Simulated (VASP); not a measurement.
The input files of a VASP run:

INCAR:
```
SYSTEM = Ta
PREC = Accurate
ENCUT = 400
EDIFF = 1E-6
NELM = 100
ALGO = Normal
LREAL = .FALSE.
LASPH = .TRUE.
ISMEAR = 1
SIGMA = 0.1
GGA = PE
LMAXMIX = 6
LWAVE = .FALSE.
LCHARG = .FALSE.
ISIF = 2
```

**KPOINTS**
```
Automatic mesh
0
Gamma
11 11 11
0 0 0
```

POSCAR:
```
Ta
1
   -1.6829818317     1.6829836488     1.6829918367
    1.6829754586    -1.6830294142     1.6830001886
    1.6829731321     1.6830248556    -1.6829814912
Ta
1
Direct
  0.0000000000   0.0000000000   0.0000000000
```

POTCAR, in this order: Ta_pv (PBE.64 set). Program: vasp_std.

One choice in this input is risky. Which, and does it do harm here?

The risk: the lattice vectors carry noise near SYMPREC. Here it does no harm to the results: the run (PBE GGA, plane waves, VASP's PBE PAW potentials (set 64)) converges to almost the same energy and pressure as with the exact bcc cell. But it costs symmetry: VASP finds only 8 operations instead of 48, and so needs 216 irreducible k-points instead of 56.
File OSZICAR:
```
       N       E                     dE             d eps       ncg     rms          rms(c)
DAV:   1     0.374372898358E+02    0.37437E+02   -0.58375E+03  3912   0.953E+02
DAV:   2    -0.116444406423E+02   -0.49082E+02   -0.48298E+02  4717   0.217E+02
DAV:   3    -0.122931665923E+02   -0.64873E+00   -0.63116E+00  4533   0.252E+01
DAV:   4    -0.122973138300E+02   -0.41472E-02   -0.41380E-02  4444   0.171E+00
DAV:   5    -0.122973404436E+02   -0.26614E-04   -0.26610E-04  4441   0.115E-01    0.123E+01
DAV:   6    -0.119097644750E+02    0.38758E+00   -0.45754E-01  4057   0.806E+00    0.580E+00
DAV:   7    -0.117955291340E+02    0.11424E+00   -0.37325E-01  4061   0.688E+00    0.371E-01
DAV:   8    -0.117942883384E+02    0.12408E-02   -0.45796E-03  4099   0.845E-01    0.207E-01
DAV:   9    -0.117942319286E+02    0.56410E-04   -0.22981E-04  4366   0.167E-01    0.326E-02
DAV:  10    -0.117942252706E+02    0.66580E-05   -0.35436E-06  4264   0.225E-02    0.103E-02
DAV:  11    -0.117942261010E+02   -0.83043E-06   -0.23428E-07  2358   0.408E-03
   1 F= -.11794226E+02 E0= -.11794165E+02  d E =-.184554E-03
```

The compound is Ta in the bcc structure. The cell was not relaxed at this level.
